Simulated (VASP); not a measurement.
# RbSrSi2 (P4/mmm) in VASP: further runs, part 2 of 2

VASP 6.6.1. Earlier steps stand in the parts before.

## (3) Single point, PBE

This run uses another cell than the first one, of 20.37 Å³/atom, 0.570 times its volume.

Input file INCAR:

```
SYSTEM = RbSrSi2
ALGO = Normal
EDIFF = 1E-7
ENCUT = 520
GGA = PE
ISIF = 2
ISMEAR = 0
LASPH = .TRUE.
LCHARG = .FALSE.
LREAL = .FALSE.
LWAVE = .FALSE.
NBANDS = 22
NELM = 100
PREC = Accurate
SIGMA = 0.1
```

Input file KPOINTS:

```
k-points
0
G
  4 4 4
  0 0 0
```

Input file POSCAR:

```
RbSrSi2
1.0
    4.2621086200      0.0000000000      0.0000000000
    0.0000000000      4.2621086200      0.0000000000
    0.0000000000      0.0000000000      4.4857285600
Rb Sr Si
1 1 2
Direct
    0.0000000000      0.0000000000      0.5000000000
    0.0000000000      0.0000000000      0.0000000000
    0.5000000000      0.5000000000      0.2547778500
    0.5000000000      0.5000000000      0.7452221500
```

Potentials or basis: VASP PAW PBE potentials, release 64 (Rb_sv, Sr_sv, Si).

Command:

```sh
$ cat potpaw_PBE.64/Rb_sv/POTCAR potpaw_PBE.64/Sr_sv/POTCAR potpaw_PBE.64/Si/POTCAR > POTCAR
$ mpirun -np 1 vasp_std > vasp.out
```

It took 27 s on 1 thread of AMD EPYC 7R43 (Zen 3), shared host; peak memory 0.16 GiB.

Results (log left out):

* Free energy: -5.9917 eV
* Pressure: 39.3 GPa
* Largest force: 1.205 eV/Å
* Band gap on the k mesh: none (metal or under the smearing width)

Forces on the atoms (eV/Å):
```
Rb   0.000  0.000  0.000
Sr   0.000  0.000  0.000
Si   0.000  0.000 -1.205
Si   0.000  0.000  1.205
```

Stress tensor (GPa, compression positive):
```
  4.41   0.00   0.00
  0.00   4.41   0.00
  0.00   0.00 109.21
```

Levels at points of the mesh, in eV from the Fermi level:
```csv
k point,band 11,band 12,band 13,band 14,band 15,band 16,band 17,band 18
"(0.00, 0.00, 0.00)",-2.31,-0.83,-0.83,-0.27,0.46,0.46,2.35,2.70
"(0.50, 0.00, 0.00)",-3.40,-3.09,-2.32,1.11,2.49,3.06,3.40,3.97
"(0.50, 0.50, 0.00)",-2.04,-2.04,-1.60,-0.89,-0.89,2.69,4.94,5.34
"(0.00, 0.00, 0.50)",0.42,0.42,0.65,0.65,1.18,1.97,3.26,3.31
"(0.50, 0.00, 0.50)",-2.48,-2.15,-0.69,-0.51,2.87,3.13,5.15,5.28
"(0.50, 0.50, 0.50)",-1.22,-1.22,-0.53,-0.53,4.30,4.75,5.00,5.51
```

Caveat: the k mesh is coarse (spacing up to 0.37 Å⁻¹), so the values aren't converged; the pressure on the cell as given is tens of GPa; forces of over 1 eV/Å show positions far from the minimum, so gaps and moduli don't describe the material at rest.

## (4) Single point, PBE

This run uses another cell than the first one, of 35.44 Å³/atom, 0.992 times its volume.

Input file INCAR:

```
SYSTEM = RbSrSi2
PREC = Accurate
ENCUT = 520
EDIFF = 1E-6
ISMEAR = 0
SIGMA = 0.1
LREAL = .FALSE.
LASPH = .TRUE.
NELM = 100
ALGO = Fast
ISIF = 2
LWAVE = .FALSE.
LCHARG = .FALSE.
GGA = PE
NBANDS = 22
```

Input file KPOINTS:

```
regular mesh
0
G
  12 12 6
  0 0 0
```

Input file POSCAR:

```
RbSrSi2
1.0
    4.3196921830      0.0000000000      0.0000000000
    0.0000000000      4.3196921830      0.0000000000
    0.0000000000      0.0000000000      7.5967449834
Rb Sr Si
1 1 2
Direct
    0.0000000000      0.0000000000      0.5000000000
    0.0000000000      0.0000000000      0.0000000000
    0.5000000000      0.5000000000      0.1471271376
    0.5000000000      0.5000000000      0.8528728624
```

Potentials or basis: VASP PAW PBE potentials, release 64 (Rb_sv, Sr_sv, Si).

Command:

```sh
$ cat potpaw_PBE.64/Rb_sv/POTCAR potpaw_PBE.64/Sr_sv/POTCAR potpaw_PBE.64/Si/POTCAR > POTCAR
$ mpirun -np 1 vasp_std > vasp.out
```

OUTCAR:

```text
SYSTEM = RbSrSi2
   PREC = Accurate
   ENCUT = 520
   EDIFF = 1E-6
   ISMEAR = 0
   LREAL = .FALSE.
   LASPH = .TRUE.
   NELM = 100
   ISIF = 2
   GGA = PE

 ion  position               nearest neighbor table
   1  0.000  0.000  0.500-   2 3.80   2 3.80   4 4.06   3 4.06   3 4.06   4 4.06   3 4.06   4 4.06
                             3 4.06   4 4.06
   2  0.000  0.000  0.000-   3 3.25   4 3.25   3 3.25   4 3.25   3 3.25   4 3.25   3 3.25   4 3.25
                             1 3.80   1 3.80
   3  0.500  0.500  0.147-   4 2.24   2 3.25   2 3.25   2 3.25   2 3.25   1 4.06   1 4.06   1 4.06
                             1 4.06
   4  0.500  0.500  0.853-   3 2.24   2 3.25   2 3.25   2 3.25   2 3.25   1 4.06   1 4.06   1 4.06
                             1 4.06
[... 805 lines left out ...]
  -------------------------------------------------------------------------------------
  Total        0.0405838      0.0405838      0.0338129      0.0000000     -0.0000000     -0.0000000
  in kB        0.4587011      0.4587011      0.3821730      0.0000000     -0.0000000     -0.0000000
  external PRESSURE =       0.4331918 kB  Pullay stress =       0.0000000 kB

 VOLUME and BASIS-vectors are now :
 -----------------------------------------------------------------------------
  energy-cutoff  :      520.00
  volume of cell :      141.75
      direct lattice vectors                 reciprocal lattice vectors
     4.319692183  0.000000000  0.000000000     0.231497977  0.000000000  0.000000000
     0.000000000  4.319692183  0.000000000     0.000000000  0.231497977  0.000000000
     0.000000000  0.000000000  7.596744983     0.000000000  0.000000000  0.131635326

 POSITION                                       TOTAL-FORCE (eV/Angst)
 -----------------------------------------------------------------------------------
      0.00000      0.00000      3.79837         0.000000      0.000000      0.000000
      0.00000      0.00000      0.00000         0.000000      0.000000      0.000000
      2.15985      2.15985      1.11769         0.000000      0.000000      0.012722
      2.15985      2.15985      6.47906        -0.000000     -0.000000     -0.012722
 -----------------------------------------------------------------------------------
    total drift:                               -0.000000     -0.000000      0.000000

  FREE ENERGIE OF THE ION-ELECTRON SYSTEM (eV)
  ---------------------------------------------------
  free  energy   TOTEN  =       -13.4225799705 eV

  energy  without entropy=      -13.4092020668  energy(sigma->0) =      -13.41589102
```

OSZICAR:

```text
N       E                     dE             d eps       ncg     rms          rms(c)
DAV:   1     0.124186033221E+03    0.12419E+03   -0.11175E+04  4928   0.102E+03
DAV:   2    -0.504782671554E+01   -0.12923E+03   -0.12551E+03  6100   0.202E+02
DAV:   3    -0.144823418451E+02   -0.94345E+01   -0.93752E+01  8052   0.471E+01
[... 22 lines left out ...]
RMM:  26    -0.134225751478E+02   -0.19348E-05   -0.20297E-05  3713   0.746E-03    0.390E-03
RMM:  27    -0.134225766825E+02   -0.15347E-05   -0.16019E-05  3791   0.686E-03    0.388E-03
RMM:  28    -0.134225779910E+02   -0.13085E-05   -0.13846E-05  3524   0.618E-03    0.410E-03
RMM:  29    -0.134225790249E+02   -0.10339E-05   -0.10815E-05  3624   0.576E-03    0.407E-03
RMM:  30    -0.134225799705E+02   -0.94562E-06   -0.97560E-06  3674   0.532E-03
   1 F= -.13422580E+02 E0= -.13415891E+02  d E =-.133779E-01
```

Wall time 4.6 min (1 thread of Intel Xeon 6975P-C (Granite Rapids), shared host); peak memory 0.49 GiB.

What came out:

```
Free energy            : -13.4226 eV
Pressure               : 0.0 GPa
Largest force          : 0.013 eV/Å
Band gap on the k mesh : none (metal or under the smearing width)
```

Forces on the atoms (eV/Å):
```
Rb   0.000  0.000  0.000
Sr   0.000  0.000  0.000
Si   0.000  0.000  0.013
Si   0.000  0.000 -0.013
```

## (5) The runs side by side

```csv
cell,k mesh,mesh quality,gap on the mesh (eV),pressure (GPa),largest force (eV/Å)
"P4/mmm, 35.73 Å³/atom",4 × 4 × 4,coarse,none,0.1,0.01
"P4/mmm, 20.37 Å³/atom",4 × 4 × 4,coarse,none,39.3,1.20
"P4/mmm, 35.44 Å³/atom",12 × 12 × 6,not flagged,none,0.0,0.01
```

Alike in all rows: task single point; level PBE; potentials or basis VASP PAW PBE potentials, release 64 (Rb_sv, Sr_sv, Si); no spin polarisation; cutoff (eV) 520; smearing gaussian 0.1 eV.

Caveats: some runs use coarse meshes; the pressure on the cell as given is tens of GPa (some runs); forces of over 1 eV/Å show positions far from the minimum, so gaps and moduli don't describe the material at rest (some runs).

Absolute energies hang on the potentials; compare differences alone.
